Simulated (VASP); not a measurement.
Method: PBE GGA, VASP's PBE PAW potentials (set 64) (plane waves; VASP).

The input files of a VASP run:

### INCAR
```
SYSTEM = GaN
PREC = Accurate
ENCUT = 520
EDIFF = 1E-8
NELM = 100
ALGO = Normal
LREAL = .FALSE.
LASPH = .TRUE.
ISMEAR = 0
SIGMA = 0.05
GGA = PE
LMAXMIX = 4
LWAVE = .FALSE.
LCHARG = .FALSE.
IBRION = 1
ISIF = 2
NSW = 30
EDIFFG = -0.001
```

### KPOINTS
```
Automatic mesh
0
Gamma
9 9 9
0 0 0
```

**POSCAR**
```
GaN
1
    0.0000000000     2.3050099554     2.3050099554
    2.3050099554     0.0000000000     2.3050099554
    2.3050099554     2.3050099554     0.0000000000
Ga N
1 1
Direct
  0.0000000000   0.0000000000   0.0000000000
  0.2500000000   0.2500000000   0.2500000000
```

POTCAR, in this order: Ga_d N (PBE.64 set). Program: vasp_std.

Output

### OUTCAR
```
 ion  position               nearest neighbor table
   1  0.000  0.000  0.000-   2 2.00   2 2.00   2 2.00   2 2.00
   2  0.250  0.250  0.250-   1 2.00   1 2.00   1 2.00   1 2.00
  LATTYP: Found a face centered cubic cell.
 ALAT       =     4.6100199108
 Subroutine PRICEL returns:
 Original cell was already a primitive cell.
 Subroutine GETGRP returns: Found 24 space group operations
The static configuration has the point symmetry T_d .
The dynamic configuration has the point symmetry T_d .
 Subroutine INISYM returns: Found 24 space group operations
 Subroutine IBZKPT returns following result:
 Found     35 irreducible k-points:

 Following reciprocal coordinates:
            Coordinates               Weight
  0.000000  0.000000  0.000000      1.000000
  0.111111  0.000000  0.000000      8.000000
  0.222222  0.000000  0.000000      8.000000
  0.333333  0.000000  0.000000      8.000000
  0.444444  0.000000  0.000000      8.000000
  0.111111  0.111111  0.000000      6.000000
  0.222222  0.111111  0.000000     24.000000
  0.333333  0.111111  0.000000     24.000000
  0.444444  0.111111  0.000000     24.000000
 -0.444444  0.111111  0.000000     24.000000
 -0.333333  0.111111  0.000000     24.000000
 -0.222222  0.111111  0.000000     24.000000
 -0.111111  0.111111  0.000000     12.000000
  0.222222  0.222222  0.000000      6.000000
  0.333333  0.222222  0.000000     24.000000
  0.444444  0.222222  0.000000     24.000000
 -0.444444  0.222222  0.000000     24.000000
 -0.333333  0.222222  0.000000     24.000000
 -0.222222  0.222222  0.000000     12.000000
  0.333333  0.333333  0.000000      6.000000
  0.444444  0.333333  0.000000     24.000000
 -0.444444  0.333333  0.000000     24.000000
 -0.333333  0.333333  0.000000     12.000000
  0.444444  0.444444  0.000000      6.000000
...
```

### OSZICAR
```
       N       E                     dE             d eps       ncg     rms          rms(c)
DAV:   1     0.843073419265E+02    0.84307E+02   -0.98836E+03   998   0.240E+03
DAV:   2    -0.720561278320E+01   -0.91513E+02   -0.85375E+02  1025   0.345E+02
DAV:   3    -0.139226195367E+02   -0.67170E+01   -0.66762E+01  1025   0.856E+01
DAV:   4    -0.140320180869E+02   -0.10940E+00   -0.10933E+00  1082   0.119E+01
DAV:   5    -0.140340189666E+02   -0.20009E-02   -0.20009E-02  1026   0.136E+00    0.749E+00
DAV:   6    -0.121403346098E+02    0.18937E+01   -0.60910E+00  1390   0.464E+01    0.270E+00
DAV:   7    -0.121434107138E+02   -0.30761E-02   -0.32363E-01   915   0.834E+00    0.176E+00
DAV:   8    -0.121406726094E+02    0.27381E-02   -0.87141E-02  1041   0.428E+00    0.912E-01
DAV:   9    -0.121343688316E+02    0.63038E-02   -0.21265E-02  1395   0.337E+00    0.245E-01
DAV:  10    -0.121348213481E+02   -0.45252E-03   -0.15212E-03   923   0.535E-01    0.109E-01
DAV:  11    -0.121347409253E+02    0.80423E-04   -0.27377E-04  1369   0.339E-01    0.719E-03
DAV:  12    -0.121347460043E+02   -0.50790E-05   -0.27140E-05   965   0.656E-02    0.476E-03
DAV:  13    -0.121347459506E+02    0.53712E-07   -0.10746E-06  1103   0.106E-02    0.106E-03
DAV:  14    -0.121347459226E+02    0.28028E-07   -0.72511E-08  1115   0.342E-03    0.615E-04
DAV:  15    -0.121347459228E+02   -0.20327E-09   -0.53965E-09   520   0.928E-04
   1 F= -.12134746E+02 E0= -.12134746E+02  d E =-.121347E+02
```

File OUTCAR:
```
------------------------ aborting loop because EDIFF is reached ----------------------------------------
  FORCE on cell =-STRESS in cart. coord.  units (eV):
  Direction    XX          YY          ZZ          XY          YZ          ZX
  --------------------------------------------------------------------------------------
  Total       -0.9471982     -0.9471982     -0.9471982     -0.0000000     -0.0000000      0.0000000
  in kB      -61.9588038    -61.9588038    -61.9588038     -0.0000000     -0.0000000      0.0000000
  external PRESSURE =     -61.9588038 kB  Pullay stress =       0.0000000 kB
  volume of cell :       24.49
      direct lattice vectors                 reciprocal lattice vectors
     0.000000000  2.305009955  2.305009955    -0.216918803  0.216918803  0.216918803
     2.305009955  0.000000000  2.305009955     0.216918803 -0.216918803  0.216918803
     2.305009955  2.305009955  0.000000000     0.216918803  0.216918803 -0.216918803
  FREE ENERGIE OF THE ION-ELECTRON SYSTEM (eV)
  ---------------------------------------------------
  free  energy   TOTEN  =       -12.1347459228 eV

  energy  without entropy=      -12.1347459228  energy(sigma->0) =      -12.13474592

 reached required accuracy - stopping structural energy minimisation
```
(Selected blocks of OUTCAR.)

### OUTCAR
```
 val. band max:        4.5711387182   @ k =   0.0000   0.0000   0.0000

 cond. band min:       5.8590737757   @ k =   0.0000   0.0000   0.0000


 Fermi energy:         4.8098490370

 k-point     1 :       0.0000    0.0000    0.0000
  band No.  band energies     occupation
      1     -10.8076      2.00000
      2      -8.8342      2.00000
      3      -8.8342      2.00000
      4      -8.8342      2.00000
      5      -8.5773      2.00000
      6      -8.5773      2.00000
      7       4.5711      2.00000
      8       4.5711      2.00000
      9       4.5711      2.00000
     10       5.8591      0.00000
     11      14.4501      0.00000
     12      14.4501      0.00000
     13      14.4501      0.00000

 k-point     2 :       0.1111    0.0000    0.0000
  band No.  band energies     occupation
      1     -10.6935      2.00000
      2      -8.8207      2.00000
      3      -8.8207      2.00000
      4      -8.7779      2.00000
      5      -8.5784      2.00000
      6      -8.5784      2.00000
      7       3.2573      2.00000
      8       4.4521      2.00000
      9       4.4521      2.00000
     10       6.9056      0.00000
     11      13.8656      0.00000
     12      14.6307      0.00000
     13      14.6307      0.00000

 k-point     3 :       0.2222    0.0000    0.0000
  band No.  band energies     occupation
      1     -10.4348      2.00000
      2      -8.7914      2.00000
      3      -8.7914      2.00000
      4      -8.5755      2.00000
      5      -8.5755      2.00000
      6      -8.5409      2.00000
      7       1.3250      2.00000
      8       4.1718      2.00000
      9       4.1718      2.00000
     10       8.0184      0.00000
     11      13.0760      0.00000
     12      14.8824      0.00000
     13      14.8824      0.00000

 k-point     4 :       0.3333    0.0000    0.0000
  band No.  band energies     occupation
      1     -10.2223      2.00000
      2      -8.7700      2.00000
      3      -8.7700      2.00000
...
```

The compound is GaN in the zinc blende structure, a metastable form; wurtzite is the usual one. This cell is one point of a volume scan, at 1.04 of the reference volume. The start is the result of an earlier pass.
